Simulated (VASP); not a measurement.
All values below come from MS2 meta-GGA, VASP's PBE PAW potentials (set 64) (plane waves; VASP).

VASP input:

### POSCAR
```
MoS2
1.0
  1.5722346151  -2.7231899629   0.0000000000
  1.5722346151   2.7231899629   0.0000000000
  0.0000000000   0.0000000000  12.2507151946
Mo S
2 4
Cartesian
  1.5722346151   0.9077318031   3.0626787986
  1.5722346151  -0.9077318031   9.1880363960
  1.5722346151   0.9077318031  10.7458614667
  1.5722346151  -0.9077318031   4.6205038694
  1.5722346151  -0.9077318031   1.5048537279
  1.5722346151   0.9077318031   7.6302113252
```

File KPOINTS:
```
Regular mesh
0
G
  7 7 2
0 0 0
```

**INCAR**
```
SYSTEM  =  MoS2
PREC  =  Accurate; ENCUT  =  520; LREAL  =  F
LASPH  =  T
EDIFF  =  1E-6; NELM  =  100; ALGO  =  Normal
LMAXMIX  =  4; LMIXTAU  =  T
ISMEAR  =  0; SIGMA  =  0.05
METAGGA  =  MS2
IBRION  =  2; NSW  =  60; ISIF  =  3
EDIFFG  =  -0.02
LWAVE  =  F; LCHARG  =  F
```

POTCAR, in this order: Mo_sv S (PBE.64 set). Program: vasp_std.

The run wrote:

### OSZICAR
```
...
DAV:   4    -0.608268592290E+02   -0.52144E-03   -0.39664E-02  1055   0.116E+00    0.470E-01
DAV:   5    -0.608281255989E+02   -0.12664E-02   -0.77176E-03  1203   0.645E-01    0.301E-01
DAV:   6    -0.608284719362E+02   -0.34634E-03   -0.11099E-03  1097   0.273E-01    0.143E-01
DAV:   7    -0.608290711742E+02   -0.59924E-03   -0.14199E-03  1055   0.305E-01    0.519E-02
DAV:   8    -0.608291961919E+02   -0.12502E-03   -0.67746E-05  1228   0.652E-02    0.219E-02
DAV:   9    -0.608291936230E+02    0.25689E-05   -0.35999E-05  1234   0.417E-02    0.170E-02
DAV:  10    -0.608292749996E+02   -0.81377E-04   -0.59516E-05  1080   0.640E-02    0.218E-02
DAV:  11    -0.608292145036E+02    0.60496E-04   -0.18026E-05  1100   0.392E-02    0.359E-03
DAV:  12    -0.608292379700E+02   -0.23466E-04   -0.19689E-06   806   0.994E-03    0.311E-03
DAV:  13    -0.608292258656E+02    0.12104E-04   -0.24219E-07   622   0.405E-03    0.215E-03
DAV:  14    -0.608292334413E+02   -0.75757E-05   -0.14235E-07   559   0.283E-03    0.949E-04
DAV:  15    -0.608292273195E+02    0.61217E-05   -0.54233E-08   517   0.197E-03    0.323E-04
DAV:  16    -0.608292300272E+02   -0.27077E-05   -0.21977E-08   517   0.969E-04    0.323E-04
DAV:  17    -0.608292293485E+02    0.67872E-06   -0.69775E-09   517   0.444E-04
   7 F= -.60829229E+02 E0= -.60829229E+02  d E =-.256137E-01
       N       E                     dE             d eps       ncg     rms          rms(c)
DAV:   1    -0.613664604615E+02   -0.53723E+00   -0.45552E+01   992   0.430E+01    0.989E+00
DAV:   2    -0.609920301777E+02    0.37443E+00   -0.67183E+00  1141   0.165E+01    0.540E+00
DAV:   3    -0.608282006397E+02    0.16383E+00   -0.63920E-01  1085   0.414E+00    0.284E+00
DAV:   4    -0.608299694692E+02   -0.17688E-02   -0.81120E-02  1062   0.165E+00    0.168E+00
DAV:   5    -0.608334047102E+02   -0.34352E-02   -0.62348E-02  1107   0.162E+00    0.667E-01
DAV:   6    -0.608332853458E+02    0.11936E-03   -0.77107E-03  1141   0.669E-01    0.330E-01
DAV:   7    -0.608362749028E+02   -0.29896E-02   -0.33763E-03  1118   0.419E-01    0.145E-01
DAV:   8    -0.608371554171E+02   -0.88051E-03   -0.47383E-04  1170   0.154E-01    0.499E-02
DAV:   9    -0.608372138379E+02   -0.58421E-04   -0.15120E-04  1180   0.111E-01    0.450E-02
DAV:  10    -0.608374730529E+02   -0.25921E-03   -0.23467E-04  1062   0.123E-01    0.222E-02
DAV:  11    -0.608374473334E+02    0.25720E-04   -0.18260E-05  1087   0.275E-02    0.127E-02
DAV:  12    -0.608374568646E+02   -0.95313E-05   -0.68030E-06  1004   0.208E-02    0.106E-02
DAV:  13    -0.608374267623E+02    0.30102E-04   -0.44482E-06   999   0.188E-02    0.309E-03
DAV:  14    -0.608374396036E+02   -0.12841E-04   -0.62496E-07   650   0.707E-03    0.293E-03
DAV:  15    -0.608374395377E+02    0.65895E-07   -0.61799E-08   594   0.165E-03
   8 F= -.60837440E+02 E0= -.60837440E+02  d E =-.338239E-01
       N       E                     dE             d eps       ncg     rms          rms(c)
DAV:   1    -0.609352440039E+02   -0.97804E-01   -0.31002E+00  1043   0.131E+01    0.292E+00
DAV:   2    -0.608634164380E+02    0.71828E-01   -0.71844E-01  1147   0.541E+00    0.153E+00
DAV:   3    -0.608341290510E+02    0.29287E-01   -0.90704E-02  1147   0.137E+00    0.477E-01
DAV:   4    -0.608372123901E+02   -0.30833E-02   -0.15214E-02  1006   0.757E-01    0.290E-01
DAV:   5    -0.608392216847E+02   -0.20093E-02   -0.14317E-03  1034   0.323E-01    0.216E-01
DAV:   6    -0.608403587729E+02   -0.11371E-02   -0.93041E-04  1013   0.228E-01    0.862E-02
DAV:   7    -0.608413492174E+02   -0.99044E-03   -0.14911E-03   992   0.317E-01    0.790E-02
DAV:   8    -0.608413875099E+02   -0.38293E-04   -0.25309E-05  1186   0.391E-02    0.672E-02
DAV:   9    -0.608414205410E+02   -0.33031E-04   -0.54789E-06  1018   0.181E-02    0.562E-02
DAV:  10    -0.608415316291E+02   -0.11109E-03   -0.64253E-05   934   0.593E-02    0.719E-03
DAV:  11    -0.608415180438E+02    0.13585E-04   -0.13166E-06   772   0.987E-03    0.457E-03
DAV:  12    -0.608415376451E+02   -0.19601E-04   -0.26971E-06   818   0.139E-02    0.448E-03
DAV:  13    -0.608415268390E+02    0.10806E-04   -0.94633E-07   538   0.854E-03    0.239E-03
DAV:  14    -0.608415321645E+02   -0.53256E-05   -0.21106E-07   510   0.322E-03    0.142E-03
DAV:  15    -0.608415280570E+02    0.41076E-05   -0.69148E-08   517   0.214E-03    0.662E-04
DAV:  16    -0.608415298141E+02   -0.17571E-05   -0.72724E-08   503   0.207E-03    0.144E-04
DAV:  17    -0.608415292479E+02    0.56617E-06   -0.11628E-08   496   0.672E-04
   9 F= -.60841529E+02 E0= -.60841529E+02  d E =-.408971E-02
       N       E                     dE             d eps       ncg     rms          rms(c)
DAV:   1    -0.608442143378E+02   -0.26845E-02   -0.83776E-02  1064   0.215E+00    0.484E-01
DAV:   2    -0.608421590125E+02    0.20553E-02   -0.18693E-02  1147   0.870E-01    0.245E-01
DAV:   3    -0.608414353178E+02    0.72369E-03   -0.23769E-03  1155   0.222E-01    0.754E-02
DAV:   4    -0.608415046531E+02   -0.69335E-04   -0.41814E-04  1034   0.128E-01    0.515E-02
DAV:   5    -0.608415527437E+02   -0.48091E-04   -0.40866E-05  1034   0.547E-02    0.375E-02
DAV:   6    -0.608415978659E+02   -0.45122E-04   -0.30684E-05  1013   0.407E-02    0.128E-02
DAV:   7    -0.608416065883E+02   -0.87224E-05   -0.43212E-05   992   0.544E-02    0.128E-02
DAV:   8    -0.608416105006E+02   -0.39123E-05   -0.12801E-06   699   0.968E-03    0.919E-03
DAV:   9    -0.608416101022E+02    0.39837E-06   -0.44777E-07   531   0.561E-03
  10 F= -.60841610E+02 E0= -.60841610E+02  d E =-.417056E-02
       N       E                     dE             d eps       ncg     rms          rms(c)
DAV:   1    -0.608441625109E+02   -0.25520E-02   -0.74717E-02  1027   0.198E+00    0.346E-01
DAV:   2    -0.608428251918E+02    0.13373E-02   -0.61894E-03  1052   0.549E-01    0.130E-01
DAV:   3    -0.608427210863E+02    0.10411E-03   -0.64721E-04  1224   0.168E-01    0.657E-02
DAV:   4    -0.608427357373E+02   -0.14651E-04   -0.17240E-04  1278   0.820E-02    0.543E-02
DAV:   5    -0.608428017431E+02   -0.66006E-04   -0.35521E-05  1108   0.464E-02    0.327E-02
DAV:   6    -0.608427754058E+02    0.26337E-04   -0.39591E-05  1020   0.508E-02    0.112E-02
DAV:   7    -0.608428132767E+02   -0.37871E-04   -0.93726E-06  1090   0.263E-02    0.610E-03
DAV:   8    -0.608428005686E+02    0.12708E-04   -0.10725E-06   692   0.862E-03    0.438E-03
DAV:   9    -0.608428151140E+02   -0.14545E-04   -0.71566E-07   552   0.754E-03    0.159E-03
DAV:  10    -0.608428092762E+02    0.58377E-05   -0.23640E-07   524   0.359E-03    0.803E-04
DAV:  11    -0.608428138295E+02   -0.45533E-05   -0.69735E-08   517   0.213E-03    0.286E-04
DAV:  12    -0.608428133489E+02    0.48059E-06   -0.19300E-08   517   0.859E-04
  11 F= -.60842813E+02 E0= -.60842813E+02  d E =-.120325E-02
       N       E                     dE             d eps       ncg     rms          rms(c)
DAV:   1    -0.608458926673E+02   -0.30788E-02   -0.13741E-01  1027   0.268E+00    0.468E-01
DAV:   2    -0.608434652073E+02    0.24275E-02   -0.11387E-02  1052   0.743E-01    0.177E-01
DAV:   3    -0.608432301863E+02    0.23502E-03   -0.11829E-03  1224   0.227E-01    0.891E-02
DAV:   4    -0.608432813286E+02   -0.51142E-04   -0.31457E-04  1278   0.111E-01    0.733E-02
DAV:   5    -0.608433847614E+02   -0.10343E-03   -0.64474E-05  1108   0.629E-02    0.445E-02
DAV:   6    -0.608433649984E+02    0.19763E-04   -0.74107E-05  1020   0.697E-02    0.153E-02
DAV:   7    -0.608434173236E+02   -0.52325E-04   -0.17929E-05  1062   0.368E-02    0.822E-03
DAV:   8    -0.608434004192E+02    0.16904E-04   -0.20891E-06   828   0.119E-02    0.628E-03
DAV:   9    -0.608434192951E+02   -0.18876E-04   -0.12039E-06   629   0.101E-02    0.215E-03
DAV:  10    -0.608434124064E+02    0.68887E-05   -0.40768E-07   559   0.478E-03    0.108E-03
DAV:  11    -0.608434185305E+02   -0.61241E-05   -0.12375E-07   531   0.289E-03    0.399E-04
DAV:  12    -0.608434179869E+02    0.54360E-06   -0.30867E-08   517   0.107E-03
  12 F= -.60843418E+02 E0= -.60843418E+02  d E =-.180788E-02
```

**OUTCAR**
```
------------------------ aborting loop because EDIFF is reached ----------------------------------------
  FORCE on cell =-STRESS in cart. coord.  units (eV):
  Direction    XX          YY          ZZ          XY          YZ          ZX
  --------------------------------------------------------------------------------------
  Total       -0.0071530     -0.0071530      0.0097241      0.0000000      0.0000000      0.0000000
  in kB       -0.0994065     -0.0994065      0.1351368      0.0000000      0.0000000      0.0000000
  external PRESSURE =      -0.0212254 kB  Pullay stress =       0.0000000 kB
  volume of cell :      115.29
      direct lattice vectors                 reciprocal lattice vectors
     1.584958094 -2.745227668  0.000000000     0.315465754 -0.182134256 -0.000000000
     1.584958094  2.745227668 -0.000000000     0.315465754  0.182134256  0.000000000
     0.000000000 -0.000000000 13.248255528    -0.000000000  0.000000000  0.075481636
 POSITION                                       TOTAL-FORCE (eV/Angst)
 -----------------------------------------------------------------------------------
      1.58496      0.91508      3.31206         0.000000      0.000000      0.000000
      1.58496     -0.91508      9.93619        -0.000000     -0.000000      0.000000
      1.58496      0.91508     11.49528         0.000000      0.000000     -0.003186
      1.58496     -0.91508      4.87115        -0.000000      0.000000     -0.003186
      1.58496     -0.91508      1.75297         0.000000     -0.000000      0.003186
      1.58496      0.91508      8.37710         0.000000     -0.000000      0.003186
 -----------------------------------------------------------------------------------
    total drift:                               -0.000000      0.001627     -0.000028
  FREE ENERGIE OF THE ION-ELECTRON SYSTEM (eV)
  ---------------------------------------------------
  free  energy   TOTEN  =       -60.8434179869 eV

  energy  without entropy=      -60.8434179869  energy(sigma->0) =      -60.84341799

 reached required accuracy - stopping structural energy minimisation
```
(Selected blocks of OUTCAR.)

CONTCAR:
```
MoS2
   1.00000000000000
     1.5849580936224048   -2.7452276679211098    0.0000000000000000
     1.5849580936224048    2.7452276679211098   -0.0000000000000000
     0.0000000000000000   -0.0000000000000000   13.2482555275486238
  Mo              S
     2     4
Direct
     0.3333330000000032    0.6666669999999968    0.2500000000000000
     0.6666669999999968    0.3333330000000032    0.7500000000000000
     0.3333330000000032    0.6666669999999968    0.8676827179976511
     0.6666669999999968    0.3333330000000032    0.3676827179976511
     0.6666669999999968    0.3333330000000032    0.1323172820023489
     0.3333330000000032    0.6666669999999968    0.6323172820023489
```

File OUTCAR:
```
 val. band max:        6.1755967586   @ k =   0.0000   0.0000   0.0000

 cond. band min:       7.6563903865   @ k =   0.1429   0.1429   0.0000


 Fermi energy:         6.4733701741

 k-point     1 :       0.0000    0.0000    0.0000
  band No.  band energies     occupation
      1     -56.4539      2.00000
      2     -56.4539      2.00000
      3     -29.9606      2.00000
      4     -29.9606      2.00000
      5     -29.7866      2.00000
      6     -29.7866      2.00000
      7     -29.7866      2.00000
      8     -29.7865      2.00000
      9      -9.0524      2.00000
     10      -8.9470      2.00000
     11      -7.7889      2.00000
     12      -7.6133      2.00000
     13      -0.3196      2.00000
     14       0.2181      2.00000
     15       3.0579      2.00000
     16       3.0580      2.00000
     17       3.0624      2.00000
     18       3.0624      2.00000
     19       3.2379      2.00000
     20       4.2256      2.00000
     21       4.2256      2.00000
     22       4.2408      2.00000
     23       4.2409      2.00000
     24       4.6292      2.00000
     25       5.3945      2.00000
     26       6.1756      2.00000
     27       8.7945      0.00000
     28       8.7945      0.00000
     29       8.8049      0.00000
     30       8.8049      0.00000
     31       8.9007      0.00000

 k-point     2 :       0.1429   -0.0000    0.0000
  band No.  band energies     occupation
      1     -56.4466      2.00000
      2     -56.4466      2.00000
      3     -29.9454      2.00000
      4     -29.9454      2.00000
      5     -29.8608      2.00000
      6     -29.8608      2.00000
      7     -29.8034      2.00000
      8     -29.8034      2.00000
      9      -8.7511      2.00000
     10      -8.6481      2.00000
     11      -7.6561      2.00000
     12      -7.4963      2.00000
     13       0.0155      2.00000
     14       0.5419      2.00000
     15       2.4391      2.00000
     16       2.4568      2.00000
     17       2.6285      2.00000
...
```

Energy and stress use the plane-wave basis of the starting cell. The band edges are the extremes on the 7×7×2 mesh, which misses K, so the true gap can be smaller. MS2 lacks long-range dispersion, which helps bind the layers, so the relaxed c isn't a reliable layer spacing.

The compound is MoS2 in the 2H layered structure. This run relaxes it. Symmetry was kept, so distortions that lower it aren't found. The start is the result of an earlier pass.
